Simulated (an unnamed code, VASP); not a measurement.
## Two plane-wave programs on CaMg3Tl

The input INCAR:

```
ALGO     = Normal         # electronic algorithm
EDIFF    = 1E-6           # SCF threshold, eV
EDIFFG   = -0.04          # ionic threshold
ENCUT    = 600            # plane-wave cutoff, eV
GGA      = PE             # functional
IBRION   = 2              # ionic algorithm
ISIF     = 3              # what is computed and relaxed
ISMEAR   = 0              # smearing method
LASPH    = True           # aspherical terms in the spheres
LCHARG   = False          # write CHGCAR
LREAL    = False          # projectors in reciprocal space
LWAVE    = False          # write WAVECAR
NELM     = 80             # most SCF steps
NSW      = 90             # ionic steps
PREC     = Accurate       # precision mode
SIGMA    = 0.1            # smearing width, eV
```

The input KPOINTS:

```
k-points
0
Gamma
  4 4 4
```

Contents of POSCAR:

```
CaMg3Tl
1.0
    4.9133378000      0.0000000000      0.0000000000
    0.0000000000      4.9133378000      0.0000000000
    0.0000000000      0.0000000000      4.9133378000
Ca Mg Tl
1 3 1
Direct
    0.5000000000      0.5000000000      0.5000000000
    0.5000000000      0.0000000000      0.0000000000
    0.0000000000      0.5000000000      0.0000000000
    0.0000000000      0.0000000000      0.5000000000
    0.0000000000      0.0000000000      0.0000000000
```

Input for the unnamed code:

```yaml
crystal:
  lattice:
    - [4.9133378, 0.0, 0.0]
    - [0.0, 4.9133378, 0.0]
    - [0.0, 0.0, 4.9133378]
  atoms:
    - { symbol: Ca, position: [0.5, 0.5, 0.5] }
    - { symbol: Mg, position: [0.5, 0.0, 0.0] }
    - { symbol: Mg, position: [0.0, 0.5, 0.0] }
    - { symbol: Mg, position: [0.0, 0.0, 0.5] }
    - { symbol: Tl, position: [0.0, 0.0, 0.0] }
basis:
  ecutwfc: 420
kpoints:
  mp_grid: { grid: [4, 4, 4] }
hamiltonian:
  xc: pbe
scf:
  occupations: { method: gaussian, width: 0.1 }
  lower_state_search: "off"
output:
  forces: true
  stress: true
  eigenvalues: true
relax:
  adjacent_minimum: "off"
  f_tol: 0.04
  max_steps: 70
  cell: { stress_tol: 0.4 }
```

Alike in both runs: task relaxation of cell and atoms; functional PBE; k mesh 4 × 4 × 4; occupations gaussian, width 0.1 eV; no spin polarisation.

```csv
,VASP,unnamed code
version,VASP 6.6.1,unnamed code
potentials or method,"VASP PAW PBE potentials, release 64 (Ca_sv, Mg, Tl_d)","scalar-relativistic, plane waves, PAW"
plane-wave cutoff (eV),600,420
valence electrons in the cell,29,53
```

```tsv
	VASP	unnamed code	unnamed code less VASP
gap on the k mesh at the Fermi level, each at its own relaxed structure (eV)	none	none	-
relaxed volume (Å³/atom)	32.14	32.48	+0.337
relaxed cell length with the largest relative difference (Å)	5.437	5.456	+0.0189
energy change over the relaxation (meV/atom)	-301	-305	-4.1
```

A gap of «none» marks a metal or a gap that the smearing closes. The two sets of potentials don't hold the same shells in valence.

Caveats: the volume moved by over 15 % (VASP). Spin-orbit coupling is left out, which matters for the levels of Tl.

Time and hardware:

- unnamed code: 19 s of wall time on 1 thread of an Arm Neoverse V1, started by `dft run input.yaml --threads 1 --pin off --max-ram 2048MiB --backend cpu --events-out ev --progress --plain --runs-dir out`.

Each time is that of a single run on a shared host, so it is rough. The unnamed code's time covers its whole relaxation, of 7 steps. The unnamed code was a development build.
